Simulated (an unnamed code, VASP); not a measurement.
# NiS2 (1T-NiS2 monolayer): VASP beside the unnamed code, part 2 of 2

One calculation is typed for both programs; each brings its own data sets. How far apart do they land? Of the first pair: The structure shown is the start of the unnamed-code relaxation below; VASP solves that cell, so the two are compared at the walk's first step.

VASP 6.6.1 and the unnamed code.

So far: The structure; the unnamed code: relaxation, PBE with D3(BJ); VASP: single point, PBE with D3(BJ), start cell, pair 1.

### 3. VASP: single point, PBE with D3(BJ), start cell, pair 1 (continued)

Level of this step: PBE with D3(BJ), no spin polarisation; plane waves and PAW (S, Ni) (VASP).

Numbers of over 12 decimals in the logs are rounded to 6 here.

From OUTCAR (step 3):

```text
ion  position               nearest neighbor table
   1  0.667  0.333  0.471-   3 2.19   3 2.19   3 2.19
   2  0.333  0.667  0.529-   3 2.19   3 2.19   3 2.19
   3  0.000  0.000  0.500-   1 2.19   2 2.19   1 2.19   1 2.19   2 2.19   2 2.19

  LATTYP: Found a hexagonal cell.
 ALAT       =     3.3500000000
 C/A-ratio  =    10.4589292537

 Subroutine GETGRP returns: Found 12 space group operations
 (whereof 12 operations were pure point group operations)

The static configuration has the point symmetry D_3d.

 Found     19 irreducible k-points:

   k-points           NKPTS =     19   k-points in BZ     NKDIM =     19   number of bands    NBANDS=     17

   dimension x,y,z NGX =    28 NGY =   28 NGZ =  270
   dimension x,y,z NGXF=    56 NGYF=   56 NGZF=  540

   ENCUT  =  520.0 eV  38.22 Ry    6.18 a.u.   6.23  6.23 65.15*2*pi/ulx,y,z

   NELECT =      22.0000    total number of electrons

 k-points in reciprocal lattice and weights: Automatic mesh
   0.00000000  0.00000000  0.00000000       0.007
   0.08333333 -0.00000000  0.00000000       0.042
   0.16666667  0.00000000  0.00000000       0.042
   0.25000000 -0.00000000  0.00000000       0.042
   0.33333333  0.00000000  0.00000000       0.042
   0.41666667  0.00000000  0.00000000       0.042
   0.50000000 -0.00000000  0.00000000       0.021
   0.08333333  0.08333333  0.00000000       0.042
   0.16666667  0.08333333  0.00000000       0.083
[...]
0.33333333  0.25000000  0.00000000       0.083
   0.33333333  0.33333333  0.00000000       0.014

 dipolmoment           0.000000      0.000000      0.000002 electrons x Angstroem

 average (electrostatic) potential at core
       1 -95.9256       2 -95.9255       3 -96.4035

 E-fermi :  -3.5917

 k-point     1 :       0.0000    0.0000    0.0000
  band No.  band energies     occupation
    ...
      7      -6.8273      2.00000
      8      -5.1984      2.00000
      9      -4.5565      2.00000
     10      -4.3380      2.00000
     11      -4.3380      2.00000
     12      -2.1824      0.00000
     13      -2.1824      0.00000
     14       1.0068      0.00000
     15       1.1397      0.00000
     16       1.6953      0.00000
    ...

 k-point     2 :       0.0833   -0.0000    0.0000
  band No.  band energies     occupation
    ...
      7      -6.8871      2.00000
      8      -5.3552      2.00000
      9      -4.6188      2.00000
     10      -4.4588      2.00000
     11      -4.3884      2.00000
     12      -2.4775      0.00000
     13      -2.1982      0.00000
     14       1.2029      0.00000
     15       1.2695      0.00000
     16       1.8196      0.00000
    ...

 k-point     3 :       0.1667    0.0000    0.0000
  band No.  band energies     occupation
    ...
      7      -7.0379      2.00000
      8      -5.8293      2.00000
      9      -4.9942      2.00000
     10      -4.8078      2.00000
     11      -4.0097      1.99953
     12      -3.1441      0.00026
     13      -2.2015      0.00000
     14       1.5779      0.00000
     15       1.6053      0.00000
     16       2.1869      0.00000
    ...

 Edisp (eV)   -0.72800

  Total       2.54073     2.54073     3.85988    -0.00000     0.00000     0.00000
  in kB      11.95409    11.95409    18.16066    -0.00000     0.00000     0.00000
  external pressure =       14.02 kB  Pullay stress =        0.00 kB

  energy-cutoff  :      520.00
  volume of cell :      340.53
      direct lattice vectors                 reciprocal lattice vectors
     3.350000000  0.000000000  0.000000000     0.298507463  0.172343370  0.000000000
    -1.675000000  2.901185000  0.000000000     0.000000000  0.344686740  0.000000000
     0.000000000  0.000000000 35.037413000     0.000000000  0.000000000  0.028540920

 POSITION                                       TOTAL-FORCE (eV/Angst)
 -----------------------------------------------------------------------------------
      1.67500      0.96706     16.50000         0.000000     -0.000000     -1.903447
      0.00000      1.93412     18.53741        -0.000000     -0.000000      1.903447
      0.00000      0.00000     17.51871        -0.000000      0.000000      0.000000
 -----------------------------------------------------------------------------------
    total drift:                               -0.000000      0.000000      0.000276

  FREE ENERGIE OF THE ION-ELECTRON SYSTEM (eV)
  ---------------------------------------------------
  free  energy   TOTEN  =       -14.8239215338 eV

  energy  without entropy=      -14.8232460070  energy(sigma->0) =      -14.82358377

 vacuum level on the upper side and lower side of the slab         1.687         1.687

 total charge
# of ion       s       p       d       tot
------------------------------------------
    1        1.371   2.298   0.000   3.669
    2        1.371   2.298   0.000   3.669
    3        0.532   0.804   8.373   9.709
--------------------------------------------------
tot          3.274   5.400   8.373  17.046

[... 3 further parts left out ...]
```

This run has no spin polarisation, so a moment on Ni, if there is one, isn't seen.

### 4. Side by side

Known differences besides the potentials themselves: the unnamed code cuts the interaction across the vacuum, VASP repeats the sheet with a dipole correction (LDIPOL); the data sets hold 30 valence electrons in the unnamed code (on its default PAW (the set named soft_2) files) and 22 in VASP; the cutoff is 420 eV in the unnamed code and 520 eV in VASP. Total energies have different zeros and are not compared.

Forces (eV/Å; atoms numbered as in POSCAR):

```
atom       unnamed x, y, z          VASP x, y, z
  S1  0.000, 0.000, -1.949  0.000, 0.000, -1.903
  S2   0.000, 0.000, 1.949   0.000, 0.000, 1.903
 Ni3   0.000, 0.000, 0.000   0.000, 0.000, 0.000
```

The forces differ by 21 meV/Å r.m.s., which is 2.4 % of the r.m.s. force of 0.897 eV/Å (both taken over all components). Where the cell holds vacuum, a pressure given here is an average over it and none of the material.

### 5. The unnamed code: relaxation, PBE with D3(BJ)

This run makes the geometry at which the two programs are then compared.

The structure compared here is the end of the unnamed-code relaxation.

This is the run of step 2 again, met here at its other cell.

### 6. VASP: single point, PBE with D3(BJ), relaxed cell, pair 2

The same cell, functional, mesh and smearing now go to VASP, with its own data sets.

File INCAR:

```
SYSTEM = NiS2
PREC = Accurate
ENCUT = 520
EDIFF = 1E-06
NELM = 120
ISMEAR = -1
SIGMA = 0.05
LREAL = .FALSE.
ALGO = Normal
GGA = PE
IVDW = 12
NBANDS = 17
LASPH = .TRUE.
LORBIT = 11
LWAVE = .FALSE.
LCHARG = .FALSE.
ISIF = 2
LDIPOL = .TRUE.
IDIPOL = 3
DIPOL = 0.5 0.5 0.5
LVHAR = .TRUE.
GGA_COMPAT = .FALSE.
EFERMI = MIDGAP
NELMDL = -8
```

File POSCAR:

```
NiS2
1.0
    3.3159825960      0.0000000000      0.0000000000
   -1.6579912980      2.8717251666      0.0000000000
    0.0000000000      0.0000000000     35.0374127393
S Ni
2 1
Direct
    0.6666666667      0.3333333333      0.4663313419
    0.3333333333      0.6666666667      0.5336686581
    0.0000000000      0.0000000000      0.5000000000
```

File KPOINTS:

```
Automatic mesh
0
Gamma
12 12 1
0 0 0
```

Potentials, in the order of the species: S and Ni (PBE family, release 64).

Started as:

```bash
$ mpirun -np 1 vasp_std
```

The log of the run:

```text
[... set-up lines as in an earlier step ...]
 entering main loop
       N       E                     dE             d eps       ncg     rms          rms(c)
DAV:   1     0.161690656674E+03    0.16169E+03   -0.71399E+03   654   0.918E+02
DAV:   2     0.674772698131E+01   -0.15494E+03   -0.14527E+03   880   0.209E+02
DAV:   3    -0.166476402477E+02   -0.23395E+02   -0.22576E+02   831   0.859E+01
DAV:   4    -0.174959452974E+02   -0.84831E+00   -0.84643E+00   882   0.199E+01
[...]
DAV:  27    -0.143705452835E+02   -0.55841E-05   -0.10153E-07   648   0.322E-03    0.106E-03
DAV:  28    -0.143705483925E+02   -0.31090E-05   -0.80687E-08   695   0.158E-03    0.657E-04
DAV:  29    -0.143705492176E+02   -0.82515E-06   -0.14415E-08   666   0.772E-04
   1 F= -.15094393E+02 E0= -.15094202E+02  d E =-.380819E-03
```

Parts of OUTCAR (step 6):

```text
 Edisp (eV)   -0.72384

  Total      -0.06559    -0.06559    -0.06310    -0.00000     0.00000     0.00000
  in kB      -0.31498    -0.31498    -0.30301    -0.00000     0.00000     0.00000
  external pressure =       -0.31 kB  Pullay stress =        0.00 kB

 POSITION                                       TOTAL-FORCE (eV/Angst)
 -----------------------------------------------------------------------------------
      1.65799      0.95724     16.33904        -0.000000      0.000000      0.020368
     -0.00000      1.91448     18.69837         0.000000     -0.000000     -0.020368
      0.00000      0.00000     17.51871         0.000000      0.000000      0.000000
 -----------------------------------------------------------------------------------
    total drift:                               -0.000000     -0.000000      0.000000

  FREE ENERGIE OF THE ION-ELECTRON SYSTEM (eV)
  ---------------------------------------------------
  free  energy   TOTEN  =       -15.0943925952 eV

  energy  without entropy=      -15.0940117765  energy(sigma->0) =      -15.09420219

[... 1 part as in an earlier step ...]

[... 2 further parts left out ...]
[key lines of the parts left out:]
E-fermi :  -3.7693
```

### 7. Side by side

What differs besides the data sets and the points named for the pairs above, as far as they apply: the data sets hold 30 valence electrons in the unnamed code (on its default PAW (the set named soft_2) files) and 22 in VASP. Total energies have different zeros and are not compared.

Both answers:

```
              quantity  unnamed  VASP  difference
gap on the k mesh (eV)   0.526  0.487      +0.038
```

The largest component of a force difference here is 20 meV/Å. A gap on the mesh is an upper bound, since the band edges may lie between its points. Where the cell holds vacuum, a pressure given here is an average over it and none of the material.

### 8. Results

```yaml
r_m_s_force_difference_single_point_pbe_with_d3_bj_start_cell_pair_1: 2.4 % of the r.m.s. force
difference_in_gap_on_the_k_mesh_single_point_pbe_with_d3_bj_relaxed_cell_pair_2: 0.038 eV
r_m_s_force_difference_single_point_pbe_with_d3_bj_relaxed_cell_pair_2: 9.4 meV/Å
```

**Reading.** The r.m.s. force difference is 2.4 % of the r.m.s. force (single point, PBE with D3(BJ), start cell, pair 1), within the 3 % picked in this series as the mark of a large difference. The data sets hold unlike numbers of valence electrons (30 in the unnamed code and 22 in VASP), so part of the differences may come from the potentials. How closely two codes agree says nothing of how well the functional describes the real material.

[Lines on the potential files, build, host, timing and source positions are cut from VASP's logs without a mark.]

[Logs are printed without paths, hosts, clocks, repeated set-up lines and the standing remarks that a program may print on its own settings, such as how far it seeks lower states.]

[Hosts, paths, dates, database ids (printed as entryN), source tags and the programs' standing remarks are cut or masked in the printed files.]

[VASP runs that did not converge can be left out without a line of their own.]
